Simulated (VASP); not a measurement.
Given:

```xyz
3
Lattice="1.6906 -2.9283 0.0000 1.6906 2.9283 0.0000 0.0000 0.0000 5.6989" Properties=species:S:1:pos:R:3 pbc="T T T"
Ti     0.0000     0.0000     0.0000
S      1.6906     0.9761     1.4287
S      1.6906    -0.9761     4.2702
```

These are optB86b-vdW, VASP's PBE PAW potentials (set 64) (plane waves; VASP 6.6.1) values and carry that method's errors. Settings: 520 eV cut-off, 12×12×6 Γ-centred mesh, tetrahedra with Blöchl corrections, potentials Ti_sv S.

Q: Tabulate the total density of states (states/eV per cell) against energy (eV; zero at the valence-band maximum or, without a gap, the Fermi level).

A: 
(E (eV), DOS (states/eV)): (-9.99, 0.00); (-9.67, 0.00); (-9.26, 0.00); (-8.95, 0.00); (-8.63, 0.00); (-8.21, 0.00); (-7.90, 0.00); (-7.59, 0.00); (-7.28, 0.00); (-6.86, 0.00); (-6.55, 0.00); (-6.24, 0.00); (-5.82, 0.00); (-5.50, 0.00); (-5.19, 1.04); (-4.78, 1.77); (-4.46, 4.24); (-4.15, 2.35); (-3.73, 1.32); (-3.42, 2.25); (-3.11, 2.49); (-2.79, 6.95); (-2.38, 2.60); (-2.06, 2.29); (-1.75, 2.72); (-1.34, 2.64); (-1.02, 1.31); (-0.71, 0.88); (-0.29, 0.39); (0.02, 0.30); (0.33, 1.48); (0.75, 3.38); (1.06, 1.55); (1.37, 2.84); (1.69, 4.24); (2.10, 0.69); (2.42, 0.00); (2.73, 0.11); (3.15, 3.61); (3.46, 1.32)
Within 2 eV below the Fermi level the largest weight inside VASP's projection spheres is S p, then Ti d.

The compound is TiS2 in the 1T layered structure. It was relaxed first.
